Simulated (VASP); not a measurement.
All values below come from PBE GGA, VASP's PBE PAW potentials (set 64) (plane waves; VASP).

VASP ran on this input.

### POSCAR
```
AlB2
6.520
  0.2308282209  -0.3998061350   0.0000000000
  0.2308282209   0.3998061350   0.0000000000
  0.0000000000   0.0000000000   0.5000000000
Al B
1 2
Cart
  0.0000000000   0.0000000000   0.0000000000
  0.2308282209   0.1332689782   0.2500000000
  0.2308282209  -0.1332689782   0.2500000000
```

### KPOINTS
```
Automatic mesh
0
G
11 11 9
0 0 0
```

INCAR:
```
ALGO = Normal
EDIFF = 1E-6
ENCUT = 520
GGA = PE
ISIF = 2
ISMEAR = 0
LASPH = T
LCHARG = F
LREAL = F
LWAVE = F
NELECT = 8.98
NELM = 100
PREC = Accurate
SIGMA = 0.05
SYSTEM = AlB2
```

POTCAR, in this order: Al B (PBE.64 set). Program: vasp_std.

The run wrote:

OUTCAR:
```
 ion  position               nearest neighbor table
   1  0.000  0.000  0.000-   2 2.38   3 2.38   2 2.38   3 2.38   3 2.38   3 2.38   2 2.38   2 2.38
                             3 2.38   3 2.38   2 2.38   2 2.38
   2  0.333  0.667  0.500-   3 1.74   3 1.74   3 1.74   1 2.38   1 2.38   1 2.38   1 2.38   1 2.38
                             1 2.38
   3  0.667  0.333  0.500-   2 1.74   2 1.74   2 1.74   1 2.38   1 2.38   1 2.38   1 2.38   1 2.38
                             1 2.38
  LATTYP: Found a hexagonal cell.
 ALAT       =     3.0099995970
 C/A-ratio  =     1.0830566234
 Subroutine PRICEL returns:
 Original cell was already a primitive cell.
 Subroutine GETGRP returns: Found 24 space group operations
The static configuration has the point symmetry D_6h.
The dynamic configuration has the point symmetry D_6h.
 Subroutine INISYM returns: Found 24 space group operations
 Subroutine IBZKPT returns following result:
 Found     80 irreducible k-points:

 Following reciprocal coordinates:
            Coordinates               Weight
  0.000000  0.000000  0.000000      1.000000
  0.090909 -0.000000  0.000000      6.000000
  0.181818 -0.000000  0.000000      6.000000
  0.272727 -0.000000  0.000000      6.000000
...
```

### OSZICAR
```
       N       E                     dE             d eps       ncg     rms          rms(c)
DAV:   1     0.461791345580E+01    0.46179E+01   -0.38511E+03  1344   0.863E+02
DAV:   2    -0.187483390207E+02   -0.23366E+02   -0.22232E+02  1872   0.123E+02
DAV:   3    -0.190046293910E+02   -0.25629E+00   -0.25603E+00  1672   0.154E+01
DAV:   4    -0.190051114648E+02   -0.48207E-03   -0.48207E-03  2008   0.647E-01
DAV:   5    -0.190051124872E+02   -0.10223E-05   -0.10235E-05  1744   0.152E-02    0.547E+00
DAV:   6    -0.176752106938E+02    0.13299E+01   -0.28861E+00  1456   0.100E+01    0.256E+00
DAV:   7    -0.174822996495E+02    0.19291E+00   -0.96695E-01  1784   0.579E+00    0.884E-01
DAV:   8    -0.174799269131E+02    0.23727E-02   -0.15342E-02  1440   0.134E+00    0.196E-01
DAV:   9    -0.174796649048E+02    0.26201E-03   -0.22782E-03  1680   0.290E-01    0.663E-02
DAV:  10    -0.174796494139E+02    0.15491E-04   -0.94671E-05  1672   0.753E-02    0.238E-02
DAV:  11    -0.174796500269E+02   -0.61302E-06   -0.39099E-06  1744   0.180E-02
   1 F= -.17479650E+02 E0= -.17479116E+02  d E =-.106809E-02
```

OUTCAR:
```
------------------------ aborting loop because EDIFF is reached ----------------------------------------
  FORCE on cell =-STRESS in cart. coord.  units (eV):
  Direction    XX          YY          ZZ          XY          YZ          ZX
  --------------------------------------------------------------------------------------
  Total       -0.3132600     -0.3132599      0.2791221      0.0000000      0.0000000      0.0000000
  in kB      -19.6216008    -19.6215938     17.4833073      0.0000000      0.0000000      0.0000000
  external PRESSURE =      -7.2532958 kB  Pullay stress =       0.0000000 kB
  volume of cell :       25.58
      direct lattice vectors                 reciprocal lattice vectors
     1.505000000 -2.606736000  0.000000000     0.332225914 -0.191810755  0.000000000
     1.505000000  2.606736000  0.000000000     0.332225914  0.191810755  0.000000000
     0.000000000  0.000000000  3.260000000     0.000000000  0.000000000  0.306748466
 POSITION                                       TOTAL-FORCE (eV/Angst)
 -----------------------------------------------------------------------------------
      0.00000      0.00000      0.00000        -0.000000     -0.000000      0.000000
      1.50500      0.86891      1.63000         0.000000     -0.000000      0.000000
      1.50500     -0.86891      1.63000         0.000000      0.000000      0.000000
 -----------------------------------------------------------------------------------
    total drift:                                0.000000     -0.000000      0.000000
  FREE ENERGIE OF THE ION-ELECTRON SYSTEM (eV)
  ---------------------------------------------------
  free  energy   TOTEN  =       -17.4796500269 eV

  energy  without entropy=      -17.4785819352  energy(sigma->0) =      -17.47911598
```
(Selected blocks of OUTCAR.)

The cell is charged, with a uniform compensating background.

The compound is AlB2 in the AlB2 type structure. The cell was not relaxed at this level. The run is one of a series of settings (ISMEAR = 0, NELECT = 8.98, SIGMA = 0.05 against the base run), some of them coarse on purpose. The electron count is odd and the run is not spin-polarised, which forces a metal.
